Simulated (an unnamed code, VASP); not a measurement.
# HfTe2: VASP beside the unnamed code, part 2 of 2

Aim: how closely do two programs agree when they are given the same cell, functional and k mesh? The cell is taken from a series of runs on this material, whose earlier steps may have relaxed, scaled, displaced or heated it; both programs get it as it stands.

VASP 6.6.1 and the unnamed code.

So far: Set-up; VASP: zone-centre phonons, LDA.

### Step 3. The unnamed code: zone-centre phonons, LDA

Level of this step: the unnamed code beside VASP: Kohn-Sham DFT, plane waves, LDA (unnamed code).

The unnamed code runs on its PAW soft_1 files.

The same cell, functional (in two slightly different forms), mesh and smearing now go to the unnamed code, which takes its cutoff from its data sets.

Contents of input.yaml:

```yaml
crystal:
  lattice:
    - [3.9920169356, 0.0, 0.0]
    - [-1.9960084678, 3.2925600749, 0.0]
    - [0.0, 0.0, 31.0]
  atoms:
    - { symbol: Hf, position: [0.329321753, 0.6586435061, 0.3225806452] }
    - { symbol: Te, position: [0.6686724568, 0.3373449135, 0.3807611314] }
    - { symbol: Te, position: [0.6686724568, 0.3373449135, 0.264400159] }
  periodic: [true, true, false]
kpoints:
  mp_grid: { grid: [12, 12, 1] }
hamiltonian:
  xc: lda
  pseudopotentials: { kind: paw, paw: { folder: soft_1 }, xc_functional: pbe }
scf:
  occupations: { method: gaussian, width: 0.02 }
output:
  eigenvalues: true
phonons:
  method: dfpt
```

Launch:

```
dft run input.yaml --threads 4 --pin off --max-ram 16384MiB --backend cpu --events-out ev --progress --plain --runs-dir out
```

Numbers of over 12 decimals in the logs are rounded to 6 here.

The program printed:

```text
Warning: crystal.symmetry: narrowed to the stabiliser of the run's FFT grids — unitary ops 4 → 2. A phonons.method: dfpt run fills in the rows of the dynamical matrix that it does not solve by its symmetry operations, which is exact only for operations that map its FFT grids onto themselves: filled in by any other, the frequencies could depend on the order in which like atoms are typed, or, by more than the grids' own error, on where the crystal sits among the grids' points. Excluded: 2 operations. The run can therefore solve more perturbations, solve them on more k-points, or both, and cost more. [rest of the remark cut]
Engine: dft, aarch64-unknown-linux-gnu
Pseudopotentials: kind: paw
Pseudopotential: Hf, paw, valence charge 26, recommended cutoff 420 eV (normal), soft_1/Hf.paw
Pseudopotential: Te, paw, valence charge 16, recommended cutoff 420 eV (normal), soft_1/Te.paw
Functional definition: SPW92
  exchange = slater_x
  correlation = pw_c
Crystal: 3 atoms, lattice volume = 407.463 Å³
Basis set: ecut = 420 eV, 8023 PW (Γ), exchange–correlation on 54×54×432 points (8 copies of the dense FFT grid, shifted against one another)
Bands: 35, of which v1, the nominal top of the filled ones, is band 29 counted from 1 (28 counted from 0)
Symmetry: 4 space group operations
k-points: 43 of 144 (irreducible under 2 space group operations, time reversal used)
Non-local potential: Hf, projectors of the file, l = 0: 3, l = 1: 2, l = 2: 2, l = 3: 3
Non-local potential: Te, projectors of the file, l = 0: 2, l = 1: 2, l = 2: 2, l = 3: 1
PAW form: soft (Blöchl's): semilocal exchange-correlation on the pseudo side does not see the compensation charge
PAW frozen core: Hf, regenerated for the run's functional, and the local potential with it (the file was generated under x = pbe(κ = 0.804, μ = 0.219515), c = pbe(β = 0.066725))
PAW frozen core: Te, regenerated for the run's functional, and the local potential with it (the file was generated under x = pbe(κ = 0.804, μ = 0.219515), c = pbe(β = 0.066725))
PAW one-centre angular grid: Hf, 590 points (default); XC on 64 Gauss nodes
PAW one-centre angular grid: Te, 590 points (default); XC on 64 Gauss nodes
Initial density: superposition of atomic densities (neutral atoms: chi_scale 0, normalization atom)
Initial wavefunctions: pseudopotential atomic-orbital guess
Functional: x = slater, c = lda
iter 1 solved again at ethr=2.08e-3 eV; its pass at ethr=3.10e-3 eV (dr2=1.21e0 eV) is discarded
SCF iter   1: F=—  HF=-29134.163893 eV  |F-HF|=—  |Δ(HF+E_count)|=         —  Δρ=1.42e-2  dr2=1.21e0  ethr=2.08e-3  ⟨swp⟩=1.5  Hψ=11765  notcnv=0
preconditioner: auto → Resta (q_TF=auto, 1.971 Å⁻¹)  ε∞=1.8  [insulator: Δε(μ)=0.457 eV  Ē_g=11.070 eV  σ=0.020 eV  W_gap=1.00  n_scr=56 (ndim 8)  ℏωp=10.1 eV  f_vac=0.752  D(μ)=0.00/eV (n_scr^D=0)  ε∞_Penn≈1.8  vacuum switching on, ρ_ref=8.9e-3 e/Å³]
SCF iter   2: F=—  HF=-29133.840880 eV  |F-HF|=—  |Δ(HF+E_count)|=   3.23e-1  Δρ=6.40e-3  dr2=2.34e-1  ethr=2.08e-3  ⟨swp⟩=4.1  Hψ=2793  notcnv=0
SCF iter   3: F=—  HF=-29133.820782 eV  |F-HF|=—  |Δ(HF+E_count)|=   2.01e-2  Δρ=3.92e-3  dr2=1.83e-1  ethr=4.04e-4  ⟨swp⟩=5.3  Hψ=4079  notcnv=0  defer=3
SCF iter   4: F=—  HF=-29133.791171 eV  |F-HF|=—  |Δ(HF+E_count)|=   2.96e-2  Δρ=1.30e-3  dr2=7.59e-3  ethr=3.15e-4  ⟨swp⟩=3.9  Hψ=2501  notcnv=0  defer=25
SCF iter   5: F=—  HF=-29133.790943 eV  |F-HF|=—  |Δ(HF+E_count)|=   2.28e-4  Δρ=4.24e-4  dr2=4.04e-4  ethr=1.31e-5  ⟨swp⟩=3.2  Hψ=3235  notcnv=0  defer=41
SCF iter   6: F=—  HF=-29133.790887 eV  |F-HF|=—  |Δ(HF+E_count)|=   5.65e-5  Δρ=1.60e-4  dr2=5.47e-5  ethr=6.96e-7  ⟨swp⟩=3.0  Hψ=2940  notcnv=0  defer=41
SCF iter   7: F=—  HF=-29133.790872 eV  |F-HF|=—  |Δ(HF+E_count)|=   1.54e-5  Δρ=6.48e-5  dr2=1.38e-5  ethr=9.43e-8  ⟨swp⟩=3.0  Hψ=3245  notcnv=0  defer=41
SCF iter   8: F=—  HF=-29133.790861 eV  |F-HF|=—  |Δ(HF+E_count)|=   1.08e-5  Δρ=2.74e-5  dr2=2.39e-6  ethr=2.38e-8  ⟨swp⟩=2.9  Hψ=3108  notcnv=0  defer=41
SCF iter   9: F=—  HF=-29133.790942 eV  |F-HF|=—  |Δ(HF+E_count)|=   8.10e-5  Δρ=4.17e-6  dr2=6.81e-8  ethr=4.13e-9  ⟨swp⟩=3.0  Hψ=3204  notcnv=0  defer=41
SCF iter  10: F=—  HF=-29133.790942 eV  |F-HF|=—  |Δ(HF+E_count)|=   2.26e-8  Δρ=1.56e-6  dr2=6.66e-9  ethr=1.17e-10  ⟨swp⟩=3.2  Hψ=3154  notcnv=0  defer=41
SCF iter  11: F=—  HF=-29133.790942 eV  |F-HF|=—  |Δ(HF+E_count)|=   1.50e-9  Δρ=1.05e-7  dr2=5.34e-11  ethr=1.15e-11  ⟨swp⟩=3.0  Hψ=3309  notcnv=0  defer=41
SCF iter  12: F=-29133.790942 eV  HF=-29133.790942 eV  |F-HF|=7.28e-12  |Δ(HF+E_count)|=  5.82e-11  Δρ=2.43e-8  dr2=4.18e-12  ethr=1.00e-12  ⟨swp⟩=18.0  Hψ=12058  notcnv=0
SCF 1 converged in 12 iterations: F = -29133.790942 eV  dr2 = 4.18e-12
  greatest PAW one-centre occupation: 0.999 electrons in one spin orbital (limit 2), on the Te atom at site 2 (counted from 0), in its partial waves of l = 2
DFPT response loops at Γ: preconditioner auto → none (the input reference at scf.mixing.eps_inf says where Resta's filter doesn't serve); β = 0.50; Broyden in place of MSR1
SCF converged after 12 iterations
Free energy (F): -29133.790942 eV
Harris-Foulkes:  -29133.790942 eV  (|F-HF|=7.28e-12)
Internal energy: -29133.790942 eV  (E = F + TS)
E sigma→0 (E₀):  -29133.790942 eV
Fermi energy:    -5.558939 eV
--- Per-component energies (eV) ---
  E_band       = -1590.664526
  E_kinetic    = 754.365562
  E_local      = -151986.967841  (includes V_loc(G=0)·N_el)
  E_nonlocal   = 217.801614
  E_hartree    = 75374.423718
  E_xc         = -506.776627
  E_vxc        = -458.177959  (∫ρ·V_xc dr)
  E_paw        = -16494.049176  (= ΣΔE_a)
  E_vpaw       = -866.533099  (= ΣTr[D̂ρ^β])
  E_aug_tail   = 0.000258  (compensation charges beyond the density's cutoff)
  E_ewald      = 63503.597179
  E_core_change = 3.814372  (= ΣΔE_core)
  E_smearing   = -0.000000  (= −TS)
  E_closure    = 0.000000  (closes the sum)
  Σ components = -29133.790942   (vs F -29133.790942, Δ=0.00e0)
--- Band table (eV; the first three rows and the last of 43) ---
  k-point 0: bands = [... 25 lower, -6.6134, -6.4068, -5.9844, -5.6390, -4.2862, -2.3968, -2.3766, -2.3259, ... 2 higher]
  k-point 1: bands = [... 25 lower, -6.9047, -6.5194, -6.1355, -5.7320, -4.3328, -2.5119, -2.4908, -2.2650, ... 2 higher]
  k-point 2: bands = [... 25 lower, -6.9014, -6.7905, -6.4874, -5.9578, -4.5435, -2.6801, -2.6184, -2.5727, ... 2 higher]
  k-point 42: bands = [... 25 lower, -8.3934, -7.7782, -7.5440, -6.2719, -4.7805, -3.0439, -2.5556, -1.9126, ... 2 higher]
--- Phonons (Γ-DFPT): 9 representative perturbations + reference, on 43 of 144 k-points (Σ response iterations 38) ---
  ASR residual: 2.646e-4 → 0.000e0 eV/Å²; symmetrization residual: 1.552e-5 eV/Å²
  The last average, over the group as it would stand without the narrowing to the FFT grids, took up to 3.779e-5 eV/Å² of the zone centre's force constants
  ASR residual per site (eV/Å²): 1.88e-4 2.65e-4 5.23e-5
  Γ frequencies (cm⁻¹): 0.00 0.00 0.00 43.94 57.26 122.90 135.10 158.33 172.83
  non-analytic LO–TO correction: not included (Born effective charges unavailable; polar crystals: no LO–TO splitting at Γ)
```

It took 2.5 min on 4 threads of Arm Neoverse V2, shared host; peak memory 2 GiB.

### Step 4. Differences

Known differences besides the potentials themselves: the unnamed code cuts the interaction across the vacuum, VASP repeats the sheet without a dipole correction; the data sets hold 58 valence electrons in the unnamed code (on its PAW soft_1 files) and 22 in VASP; the cutoff is 420 eV in the unnamed code and 500 eV in VASP; VASP's log shows a relativistic correction to its local exchange, the unnamed code's none. Total energies have different zeros and are not compared.

The two programs side by side:

```
             quantity  unnamed  VASP  difference
optical mode 1 (cm⁻¹)    43.9   42.6        +1.3
optical mode 2 (cm⁻¹)    57.3   56.5     +1.28 %
optical mode 3 (cm⁻¹)   122.9  122.8     +0.11 %
optical mode 4 (cm⁻¹)   135.1  135.1     -0.01 %
optical mode 5 (cm⁻¹)   158.3  159.0     -0.41 %
optical mode 6 (cm⁻¹)   172.8  171.9     +0.56 %
```

Modes are paired by rising frequency, not by their patterns, so a pair may set unlike modes beside each other; they are those without the splitting of longitudinal modes. Where the cell holds vacuum, a pressure given here is an average over it and none of the material.

### Step 5. What came out

| Quantity | Value |
| --- | --- |
| r.m.s. difference of the optical zone-centre modes, each program's sorted by frequency (zone-centre phonons, LDA) | 0.77 cm⁻¹ |
| difference in optical mode 2 (zone-centre phonons, LDA) | +1.3 % |

**Reading.** The r.m.s. difference of the optical zone-centre modes, each program's sorted by frequency is 0.77 cm⁻¹ (zone-centre phonons, LDA). The data sets hold unlike numbers of valence electrons (58 in the unnamed code and 22 in VASP), so part of the differences may come from the potentials. Among the rows given in per cent, the largest difference of the zone-centre phonons, LDA pair is in optical mode 2, +1.3 %. Such differences can come from data sets, numerical settings and the points named under the comparisons, not from the functional's error against experiment.

[Lines on the potential files, build, host, timing and source positions are cut from VASP's logs without a mark.]

[Logs are printed without paths, hosts, clocks, repeated set-up lines and the standing remarks that a program may print on its own settings, such as how far it seeks lower states.]

[Hosts, paths, dates, database ids (printed as entryN), source tags and the programs' standing remarks are cut or masked in the printed files.]

[VASP runs that did not converge can be left out without a line of their own.]
